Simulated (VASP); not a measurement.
Computed with PBE GGA, VASP's PBE PAW potentials (set 64) (plane waves; VASP 6.6.1).

The input files of a VASP run:

File KPOINTS:
```
Automatic mesh
0
Gamma
3 5 1
0 0 0
```

POSCAR:
```
HgSe(110) slab
1
    6.2704467616     0.0000000000     0.0000000000
    0.0000000000     4.4338751894     0.0000000000
    0.0000000000     0.0000000000    28.7714788074
Hg Se
6 6
Direct
  0.9533889744   0.0000000000   0.6711585250
  0.5038184453   0.5000000000   0.6265136028
  0.0013663560   0.0000000000   0.5293959419
  0.5013663560   0.5000000000   0.4706040581
  0.0038184453   0.0000000000   0.3734863972
  0.4533889744   0.5000000000   0.3288414750
  0.2677539274   0.0000000000   0.6101548152
  0.7617411100   0.5000000000   0.6995286513
  0.2619311867   0.0000000000   0.4566058588
  0.7619311867   0.5000000000   0.5433941412
  0.2617411100   0.0000000000   0.3004713487
  0.7677539274   0.5000000000   0.3898451848
```

**INCAR**
```
# general
SYSTEM  = HgSe(110) slab
PREC    = Normal
ENCUT   = 400
LREAL   = .FALSE.
LASPH   = .TRUE.

# electronic loop
EDIFF   = 1E-6
NELM    = 100
NELMIN  = 4
ALGO    = Normal
LMAXMIX = 6

# smearing
ISMEAR  = 0
SIGMA   = 0.05

# functional
GGA     = PE

# output
LWAVE   = .FALSE.
LCHARG  = .FALSE.
LORBIT  = 11
LVHAR   = .TRUE.

# other
LDIPOL  = .TRUE.
IDIPOL  = 3
DIPOL   = 0.5 0.5 0.5
```

POTCAR, in this order: Hg Se (PBE.64 set). Program: vasp_std. Read from the step before: WAVECAR.

Task: What will the output report for the number of irreducible k-points (NKPTS), largest plane-wave count, number of space-group operations, FFT grid (NGX, NGY, NGZ)?

Result: 
```yaml
number of irreducible k-points (NKPTS): 6
largest_plane_wave_count: 14565
number_of_space_group_operations: 4
FFT grid (NGX, NGY, NGZ): 32 × 24 × 144
```

The cell is a thin slab with vacuum, built from HgSe (zinc blende): (110) face.
